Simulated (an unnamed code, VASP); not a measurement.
# Cross-check of Mo (Mo wire along [100], 8 atoms a period) between VASP and the unnamed code

One calculation is typed for both programs; each brings its own data sets. How far apart do they land? Of the first pair: The structure shown is the start of the unnamed-code relaxation below; VASP solves that cell, so the two are compared at the walk's first step.

Calculated with the unnamed code; plane waves, with VASP 6.6.1 beside it; PBE.

### 1. Set-up

The cell holds 8 atoms: 8 Mo. Its edges and angles: a = 13.120 Å, b = 11.540 Å, c = 3.160 Å, α = 90.0°, β = 90.0°, γ = 90.0°. Vacuum lies along a and b. The structure's axis is c.

### 2. The unnamed code: relaxation, PBE

The unnamed code runs on its default PAW (the set named soft_2) files.

The two programs are compared at the cell with which this relaxation starts, whose forces are those of its first step.

The input, input.yaml:

```yaml
crystal:
  lattice:
    - [13.12, 0.0, 0.0]
    - [0.0, 11.54, 0.0]
    - [0.0, 0.0, 3.16]
  atoms:
    - { symbol: Mo, position: [0.259146341, 0.431542461, 0.0] }
    - { symbol: Mo, position: [0.5, 0.431542461, 0.0] }
    - { symbol: Mo, position: [0.5, 0.705372617, 0.0] }
    - { symbol: Mo, position: [0.740853659, 0.431542461, 0.0] }
    - { symbol: Mo, position: [0.379573171, 0.294627383, 0.5] }
    - { symbol: Mo, position: [0.379573171, 0.568457539, 0.5] }
    - { symbol: Mo, position: [0.620426829, 0.294627383, 0.5] }
    - { symbol: Mo, position: [0.620426829, 0.568457539, 0.5] }
kpoints:
  mp_grid: { grid: [1, 1, 26] }
scf:
  occupations: { method: fermi_dirac, width: 0.05 }
hamiltonian:
  xc: pbe
relax:
  cell: { fix: [a, b, alpha, beta, gamma] }
  max_steps: 60
```

Started as:

```console
dft run input.yaml --threads 4 --pin off --max-ram 16384MiB --backend cpu --events-out ev --progress --plain --runs-dir out
```

Numbers of over 12 decimals in the logs are rounded to 6 here.

Log:

```text
Engine: dft, aarch64-unknown-linux-gnu
Pseudopotentials: kind: paw
Pseudopotential: Mo, paw, valence charge 14, recommended cutoff 420 eV (normal), Mo.paw
Functional definition: PBE
  parameter kappa = 0.804
  parameter beta = 0.066725
  exchange = pbe_x(kappa = kappa, mu = beta*pi^2/3)
  correlation = pbe_c(beta = beta)
Crystal: 8 atoms, lattice volume = 478.439 Å³
Basis set: ecut = 420 eV, 9371 PW (Γ), exchange–correlation on 180×160×48 points (8 copies of the dense FFT grid, shifted against one another)
Bands: 68, of which v1, the nominal top of the filled ones, is band 56 counted from 1 (55 counted from 0)
Symmetry: 4 space group operations
Space group: Pmm2 (ITA 25), of the structure as read, at distance tolerance 7.8e-5 Å
k-points: 14 of 26
Non-local potential: Mo, projectors of the file, l = 0: 3, l = 1: 2, l = 2: 2, l = 3: 1
PAW form: soft (Blöchl's): semilocal exchange-correlation on the pseudo side does not see the compensation charge
PAW one-centre angular grid: Mo, 590 points (default); XC on 64 Gauss nodes
Initial density: superposition of atomic densities (neutral atoms: chi_scale 0, normalization atom), corrected by the library's trained network
Initial wavefunctions: pseudopotential atomic-orbital guess
Functional: x = pbe(κ = 0.804, μ = 0.219515), c = pbe(β = 0.066725)
SCF iter   1: F=—  HF=-39632.793654 eV  |F-HF|=—  |Δ(HF+E_count)|=         —  Δρ=7.71e-3  dr2=5.58e-1  ethr=1.77e-3  ⟨swp⟩=9.0  Hψ=3959  notcnv=0
preconditioner: auto → LDOS  [metal: Δε(μ)=0.009 eV  Ē_g=2.896 eV  σ=0.050 eV  W_gap=0.05  n_scr=68 (ndim 8)  ℏωp=11.8 eV  f_vac=0.557  D(μ)=13.83/eV (n_scr^D=98)  β→1.0]
SCF iter   2: F=—  HF=-39632.773163 eV  |F-HF|=—  |Δ(HF+E_count)|=   2.05e-2  Δρ=4.87e-3  dr2=2.03e-1  ethr=4.98e-4  ⟨swp⟩=2.7  Hψ=1578  notcnv=0  defer=2
SCF iter   3: F=—  HF=-39632.753888 eV  |F-HF|=—  |Δ(HF+E_count)|=   1.93e-2  Δρ=1.31e-3  dr2=2.08e-2  ethr=1.81e-4  ⟨swp⟩=2.3  Hψ=1443  notcnv=0  defer=2
SCF iter   4: F=—  HF=-39632.752679 eV  |F-HF|=—  |Δ(HF+E_count)|=   1.21e-3  Δρ=3.37e-4  dr2=1.10e-3  ethr=1.86e-5  ⟨swp⟩=2.0  Hψ=1285  notcnv=0  defer=2
SCF iter   5: F=—  HF=-39632.752620 eV  |F-HF|=—  |Δ(HF+E_count)|=   5.85e-5  Δρ=1.44e-4  dr2=2.54e-4  ethr=9.82e-7  ⟨swp⟩=2.5  Hψ=1535  notcnv=0  defer=2
SCF iter   6: F=—  HF=-39632.752664 eV  |F-HF|=—  |Δ(HF+E_count)|=   4.39e-5  Δρ=6.33e-5  dr2=5.00e-5  ethr=2.27e-7  ⟨swp⟩=2.0  Hψ=1281  notcnv=0  defer=2
SCF iter   7: F=—  HF=-39632.752685 eV  |F-HF|=—  |Δ(HF+E_count)|=   2.14e-5  Δρ=1.85e-5  dr2=3.11e-6  ethr=4.47e-8  ⟨swp⟩=2.1  Hψ=1303  notcnv=0  defer=2
SCF iter   8: F=—  HF=-39632.752687 eV  |F-HF|=—  |Δ(HF+E_count)|=   1.22e-6  Δρ=7.31e-6  dr2=5.03e-7  ethr=2.78e-9  ⟨swp⟩=2.6  Hψ=1596  notcnv=0  defer=2
SCF iter   9: F=-39632.752687 eV  HF=-39632.752687 eV  |F-HF|=1.75e-8  |Δ(HF+E_count)|=   2.69e-7  Δρ=2.24e-6  dr2=3.42e-8  ethr=8.93e-11  ⟨swp⟩=5.4  Hψ=3484  notcnv=0
SCF 1 converged in 9 iterations: F = -39632.752687 eV  dr2 = 3.42e-8
  greatest PAW one-centre occupation: 0.998 electrons in one spin orbital (limit 2), on the Mo atom at site 2 (counted from 0), in its partial waves of l = 0
relax step   1: F+E_penalty+E_count = -39632.75268694 eV  Δ(F+E_penalty+E_count) = +0.000e0 eV  max|allowed force component| = 3.077e0 eV/Å  Δτ_max = 0.0000 Å  P = -6.673 GPa  Ω = 478.439 Å³  fix = [a, b, alpha, beta, gamma]  reactions: a -6.813, b -5.579 GPa  (9 SCF iters, dr2 threshold 1.00e-7 eV, accepted)
[...]
relax step  11: F+E_penalty+E_count = -39634.99451405 eV  Δ(F+E_penalty+E_count) = -3.951e-3 eV  max|allowed force component| = 4.200e-2 eV/Å  Δτ_max = 0.0180 Å  P = -0.012 GPa  Ω = 468.816 Å³  energy of the carried Pulay correction = +6.379e-4 eV  fix = [a, b, alpha, beta, gamma]  reactions: a +0.050, b -0.041 GPa  (8 SCF iters, dr2 threshold 8.00e-7 eV, accepted)
[...]
relax step  12: F+E_penalty+E_count = -39634.99469461 eV  Δ(F+E_penalty+E_count) = -1.806e-4 eV  max|allowed force component| = 1.403e-2 eV/Å  Δτ_max = 0.0037 Å  P = +0.012 GPa  Ω = 468.530 Å³  energy of the carried Pulay correction = +6.571e-4 eV  fix = [a, b, alpha, beta, gamma]  reactions: a +0.018, b -0.001 GPa  (7 SCF iters, dr2 threshold 1.10e-7 eV, accepted)
[...]
relax step  13: F+E_penalty+E_count = -39634.99471512 eV  Δ(F+E_penalty+E_count) = -2.050e-5 eV  max|allowed force component| = 2.170e-3 eV/Å  Δτ_max = 0.0011 Å  P = +0.002 GPa  Ω = 468.612 Å³  energy of the carried Pulay correction = +6.516e-4 eV  fix = [a, b, alpha, beta, gamma]  reactions: a +0.018, b -0.011 GPa  (7 SCF iters, dr2 threshold 1.23e-8 eV, accepted)
[...]
relax step  14: F+E_penalty+E_count = -39634.99395560 eV  Δ(F+E_penalty+E_count) = +7.595e-4 eV  max|allowed force component| = 2.211e-3 eV/Å  Δτ_max = 0.0000 Å  P = +0.005 GPa  Ω = 468.612 Å³  fix = [a, b, alpha, beta, gamma]  reactions: a +0.020, b -0.008 GPa  stress off target by 1.70e-3 GPa on what of the cell is left free  SCF on the basis re-selected at this cell (its energy is not comparable with the rows above)  (8 SCF iters)
basis re-selected at this cell: Δ(F+E_penalty+E_count) = +7.595e-4 eV, ΔP = +0.002 GPa vs the last step (what re-selecting the basis moved, of the pressure what is left beyond the Pulay correction that the steps carried, after the strain that the cell walked since its last selection, with what the two solves' SCF thresholds leave and, on support functions, any second-order correction that the steps lacked; it is no m [...]
SCF converged after 8 iterations
Free energy (F): -39634.993956 eV
Harris-Foulkes:  -39634.993956 eV  (|F-HF|=2.18e-11)
Internal energy: -39634.903994 eV  (E = F + TS)
E sigma→0 (E₀):  -39634.948975 eV
Entropy (-TS):   -0.089962 eV (-11.245 meV/atom)
Fermi energy:    3.012624 eV
--- Per-component energies (eV) ---
  E_band       = -2446.747370
  E_kinetic    = 3527.686250
  E_local      = -47861.952460  (includes V_loc(G=0)·N_el)
  E_nonlocal   = 1161.013457
  E_hartree    = 21851.642886
  E_xc         = -1456.577093
  E_vxc        = -1816.385383  (∫ρ·V_xc dr)
  E_paw        = -25616.238111  (= ΣΔE_a)
  E_vpaw       = -1160.395525  (= ΣTr[D̂ρ^β])
  E_aug_tail   = 0.000349  (compensation charges beyond the density's cutoff)
  E_ewald      = 8759.520729
  E_smearing   = -0.089962  (= −TS)
  E_closure    = 0.000000  (closes the sum)
  Σ components = -39634.993956   (vs F -39634.993956, Δ=0.00e0)
--- Forces (eV/Å), atoms counted from 1 ---
  atom   1  Mo    -0.00221106     0.00132071     0.00000000
  atom   2  Mo     0.00000000     0.00126383     0.00000000
  atom   3  Mo     0.00000000     0.00077199     0.00000000
  atom   4  Mo     0.00221106     0.00132071     0.00000000
  atom   5  Mo     0.00120663    -0.00076797    -0.00000000
  atom   6  Mo     0.00077020    -0.00156706    -0.00000000
  atom   7  Mo    -0.00120663    -0.00076797    -0.00000000
  atom   8  Mo    -0.00077020    -0.00156706    -0.00000000
  max |Σ_I F_I| component: 7.17e-6 eV/Å
--- Stress (GPa, compression-positive) ---
        0.020483      -0.000000       0.000000
       -0.000000      -0.008415      -0.000000
        0.000000      -0.000000       0.001701
  P = ⅓ Tr σ = 0.0046 GPa (0.046 kbar)
--- Relaxed structure (13 steps of the walk, 12 accepted, 1 SCFs on fresh bases) ---
  F+E_penalty+E_count = -39634.99395560 eV   max|allowed force component| = 2.211e-3 eV/Å   (the final SCF, on the basis selected at the relaxed cell)
  cell:  # Å, volume = 468.6117 Å³
    - [13.12, 0, 0]
    - [0, 11.54, 0]
    - [0, 0, 3.095091]
  atoms:
    - { symbol: Mo, position: [0.277716, 0.417206, 0.0] }
    - { symbol: Mo, position: [0.5, 0.438343, 0.0] }
    - { symbol: Mo, position: [0.5, 0.690090, 0] }
    - { symbol: Mo, position: [0.722284, 0.417206, 0.0] }
    - { symbol: Mo, position: [0.372883, 0.307083, 0.500000] }
    - { symbol: Mo, position: [0.385544, 0.574579, 0.500000] }
    - { symbol: Mo, position: [0.627117, 0.307083, 0.500000] }
    - { symbol: Mo, position: [0.614456, 0.574579, 0.500000] }
```

Wall time 2.7 min (4 threads of Arm Neoverse V1, shared host); peak memory 1.1 GiB.

The column dr2 measures how far the density is from self-consistency, as an energy; F and HF (Harris–Foulkes) agree once it is small.

### 3. VASP: single point, PBE, start cell, pair 1

The same cell, functional, mesh and smearing now go to VASP, with its own data sets.

Lines of VASP's logs that name or quote its potential files are left out.

The input, INCAR:

```
SYSTEM = Mo
PREC = Accurate
ENCUT = 400
EDIFF = 1E-06
NELM = 120
ISMEAR = -1
SIGMA = 0.05
LREAL = .FALSE.
ALGO = Normal
GGA = PE
NBANDS = 69
LASPH = .TRUE.
LORBIT = 11
LWAVE = .FALSE.
LCHARG = .FALSE.
ISIF = 2
GGA_COMPAT = .FALSE.
KPAR = 2
```

The input, POSCAR:

```
Mo
1.0
   13.1200000000      0.0000000000      0.0000000000
    0.0000000000     11.5400000000      0.0000000000
    0.0000000000      0.0000000000      3.1600000000
Mo
8
Direct
    0.2591463415      0.4315424610      0.0000000000
    0.5000000000      0.4315424610      0.0000000000
    0.5000000000      0.7053726170      0.0000000000
    0.7408536585      0.4315424610      0.0000000000
    0.3795731707      0.2946273830      0.5000000000
    0.3795731707      0.5684575390      0.5000000000
    0.6204268293      0.2946273830      0.5000000000
    0.6204268293      0.5684575390      0.5000000000
```

The input, KPOINTS:

```
Automatic mesh
0
Gamma
1 1 26
0 0 0
```

Potentials, in the order of the species: Mo_sv (PBE family, release 64).

Started as:

```console
mpirun -np 2 vasp_std
```

Log:

```text
[banner, memory and clock lines left out]
running    2 mpi-ranks, on    1 nodes
 distrk:  each k-point on    1 cores,    2 groups
 distr:  one band on    1 cores,    1 groups

 POSCAR found type information on POSCAR Mo
 POSCAR found :  1 types and       8 ions
 LDA part: xc-table for (Slater+PW92), standard interpolation
 POSCAR, INCAR and KPOINTS ok, starting setup
 FFT: planning ... GRIDC
 FFT: planning ... GRID_SOFT
 FFT: planning ... GRID
 WAVECAR not read
 entering main loop
       N       E                     dE             d eps       ncg     rms          rms(c)
DAV:   1     0.830308448395E+03    0.83031E+03   -0.63552E+04  2828   0.115E+03
DAV:   2    -0.397522664244E+02   -0.87006E+03   -0.84496E+03  2293   0.358E+02
DAV:   3    -0.785113804385E+02   -0.38759E+02   -0.36600E+02  2425   0.573E+01
DAV:   4    -0.810174090407E+02   -0.25060E+01   -0.24157E+01  2736   0.972E+00
DAV:   5    -0.811251771982E+02   -0.10777E+00   -0.10470E+00  2568   0.166E+00    0.266E+01
DAV:   6    -0.766293034996E+02    0.44959E+01   -0.51170E+01  2560   0.265E+01    0.154E+01
DAV:   7    -0.777853589274E+02   -0.11561E+01   -0.56332E+01  2611   0.246E+01    0.168E+01
DAV:   8    -0.728964919604E+02    0.48889E+01   -0.33817E+01  2680   0.162E+01    0.676E+00
DAV:   9    -0.723749765132E+02    0.52152E+00   -0.44399E+00  2680   0.744E+00    0.455E+00
DAV:  10    -0.722079662215E+02    0.16701E+00   -0.84111E-01  2680   0.360E+00    0.296E+00
DAV:  11    -0.721852461050E+02    0.22720E-01   -0.74479E-02  2568   0.124E+00    0.251E+00
DAV:  12    -0.722898217030E+02   -0.10458E+00   -0.50371E-01  2616   0.326E+00    0.301E+00
DAV:  13    -0.721568672980E+02    0.13295E+00   -0.52088E-01  2624   0.311E+00    0.477E-01
DAV:  14    -0.721570155085E+02   -0.14821E-03   -0.24441E-02  2352   0.686E-01    0.282E-01
DAV:  15    -0.721592500515E+02   -0.22345E-02   -0.73726E-03  2632   0.350E-01    0.131E-01
DAV:  16    -0.721609550743E+02   -0.17050E-02   -0.11850E-03  2336   0.116E-01    0.774E-02
DAV:  17    -0.721624306844E+02   -0.14756E-02   -0.14487E-03  2304   0.114E-01    0.434E-02
DAV:  18    -0.721630720843E+02   -0.64140E-03   -0.30232E-04  2368   0.581E-02    0.225E-02
DAV:  19    -0.721636620148E+02   -0.58993E-03   -0.11493E-04  2352   0.383E-02    0.145E-02
DAV:  20    -0.721639162416E+02   -0.25423E-03   -0.34012E-05  2216   0.219E-02    0.812E-03
DAV:  21    -0.721639810121E+02   -0.64770E-04   -0.10378E-05  1848   0.101E-02    0.374E-03
DAV:  22    -0.721639994397E+02   -0.18428E-04   -0.42980E-06  1760   0.570E-03    0.164E-03
DAV:  23    -0.721640017654E+02   -0.23257E-05   -0.90993E-07  1632   0.247E-03    0.752E-04
DAV:  24    -0.721640017324E+02    0.32978E-07   -0.12896E-07  1344   0.110E-03
   1 F= -.72164002E+02 E0= -.72102835E+02  d E =-.122333E+00
```

Hardware: 2 MPI ranks of Intel Xeon Platinum 8559C (Emerald Rapids), shared host.

OUTCAR, selected parts (step 3):

```text
ion  position               nearest neighbor table
   1  0.259  0.432  0.000-   5 2.74   6 2.74   5 2.74   6 2.74   2 3.16
   2  0.500  0.432  0.000-   5 2.74   6 2.74   7 2.74   8 2.74   5 2.74   6 2.74   7 2.74   8 2.74
                             1 3.16   4 3.16   3 3.16
   3  0.500  0.705  0.000-   6 2.74   8 2.74   6 2.74   8 2.74   2 3.16
   4  0.741  0.432  0.000-   7 2.74   8 2.74   7 2.74   8 2.74   2 3.16
   5  0.380  0.295  0.500-   1 2.74   1 2.74   2 2.74   2 2.74   6 3.16   7 3.16
   6  0.380  0.568  0.500-   1 2.74   1 2.74   3 2.74   2 2.74   2 2.74   3 2.74   5 3.16   8 3.16

  LATTYP: Found a simple orthorhombic cell.
 ALAT       =     3.1600000000
 B/A-ratio  =     3.6518987342
 C/A-ratio  =     4.1518987342

 Subroutine GETGRP returns: Found  4 space group operations
 (whereof  4 operations were pure point group operations)

The static configuration has the point symmetry C_2v.

 Found     14 irreducible k-points:

   k-points           NKPTS =     14   k-points in BZ     NKDIM =     14   number of bands    NBANDS=     69

   dimension x,y,z NGX =    90 NGY =   80 NGZ =   24
   dimension x,y,z NGXF=   180 NGYF=  160 NGZF=   48

   ENCUT  =  400.0 eV  29.40 Ry    5.42 a.u.  21.40 18.82  5.15*2*pi/ulx,y,z

   NELECT =     112.0000    total number of electrons

 k-points in reciprocal lattice and weights: Automatic mesh
   0.00000000  0.00000000  0.00000000       0.038
   0.00000000  0.00000000  0.03846154       0.077
   0.00000000  0.00000000  0.07692308       0.077
   0.00000000  0.00000000  0.11538462       0.077
   0.00000000  0.00000000  0.15384615       0.077
   0.00000000  0.00000000  0.19230769       0.077
   0.00000000  0.00000000  0.23076923       0.077
   0.00000000  0.00000000  0.26923077       0.077
   0.00000000  0.00000000  0.30769231       0.077
[...]
0.00000000  0.00000000  0.46153846       0.077
   0.00000000  0.00000000  0.50000000       0.038

 average (electrostatic) potential at core
       1 -81.0902       2 -81.4015       3 -80.9539       4 -81.0902       5 -81.2036
       6 -81.3291       7 -81.2036       8 -81.3291

 E-fermi :   0.5915

 k-point     1 :       0.0000    0.0000    0.0000
  band No.  band energies     occupation
    ...
     53       0.1870      1.99939
     54       0.2223      1.99876
     55       0.4348      1.91645
     56       0.4592      1.86736
     57       0.5192      1.61851
     58       0.6913      0.23925
     59       0.7530      0.07609
     60       0.7619      0.06410
     61       0.9481      0.00160
     62       1.0297      0.00031
    ...

 k-point     2 :       0.0000    0.0000    0.0385
  band No.  band energies     occupation
    ...
     53       0.1698      1.99957
     54       0.2439      1.99809
     55       0.3998      1.95768
     56       0.4939      1.75119
     57       0.5968      0.94710
     58       0.6699      0.34517
     59       0.7105      0.16946
     60       0.7554      0.07259
     61       0.9108      0.00336
     62       0.9483      0.00159
    ...

 k-point     3 :       0.0000    0.0000    0.0769
  band No.  band energies     occupation
    ...
     54       0.2977      1.99440
     55       0.4183      1.93931
     56       0.4637      1.85599
     57       0.5971      0.94401
     58       0.6204      0.71829
     59       0.6624      0.39002
     60       0.7780      0.04686
     61       0.7961      0.03283
     62       0.9402      0.00187
     63       1.0896      0.00009
    ...

  Total      -20.9205467    -17.2584233    -23.2941816      0.0000000      0.0000000      0.0000000
  in kB      -70.0578628    -57.7942953    -78.0065936      0.0000000      0.0000000      0.0000000
  external PRESSURE =     -68.6195839 kB  Pullay stress =       0.0000000 kB

  energy-cutoff  :      400.00
  volume of cell :      478.44
      direct lattice vectors                 reciprocal lattice vectors
    13.120000000  0.000000000  0.000000000     0.076219512  0.000000000  0.000000000
     0.000000000 11.540000000  0.000000000     0.000000000  0.086655113  0.000000000
     0.000000000  0.000000000  3.160000000     0.000000000  0.000000000  0.316455696

 POSITION                                       TOTAL-FORCE (eV/Angst)
 -----------------------------------------------------------------------------------
      3.40000      4.98000      0.00000         3.050952     -0.662171     -0.000000
      6.56000      4.98000      0.00000         0.000000     -0.361413     -0.000000
      6.56000      8.14000      0.00000         0.000000     -2.137447     -0.000000
      9.72000      4.98000      0.00000        -3.050952     -0.662171     -0.000000
      4.98000      3.40000      1.58000        -0.207024      2.484692     -0.000000
      4.98000      6.56000      1.58000         0.457721     -0.573091     -0.000000
      8.14000      3.40000      1.58000         0.207024      2.484692      0.000000
      8.14000      6.56000      1.58000        -0.457721     -0.573091     -0.000000
 -----------------------------------------------------------------------------------
    total drift:                               -0.000000     -0.000021     -0.000000

  FREE ENERGIE OF THE ION-ELECTRON SYSTEM (eV)
  ---------------------------------------------------
  free  energy   TOTEN  =       -72.1640017324 eV

  energy  without entropy=      -72.0416682326  energy(sigma->0) =      -72.10283498

 total charge
# of ion       s       p       d       tot
------------------------------------------
    1        2.357   6.050   3.883  12.289
    2        2.375   6.193   3.858  12.425
    3        2.358   6.046   3.908  12.312
    4        2.357   6.050   3.883  12.289
    5        2.339   6.065   3.863  12.266
    6        2.353   6.143   3.809  12.305
    7        2.339   6.065   3.863  12.266
    8        2.353   6.143   3.809  12.305
--------------------------------------------------
tot         18.830  48.754  30.875  98.459

[... 3 further parts left out ...]
```

(Continued in part 2 of 2.)

[Lines on the potential files, build, host, timing and source positions are cut from VASP's logs without a mark.]

[Logs are printed without paths, hosts, clocks, repeated set-up lines and the standing remarks that a program may print on its own settings, such as how far it seeks lower states.]

[Hosts, paths, dates, database ids (printed as entryN), source tags and the programs' standing remarks are cut or masked in the printed files.]

[VASP runs that did not converge can be left out without a line of their own.]
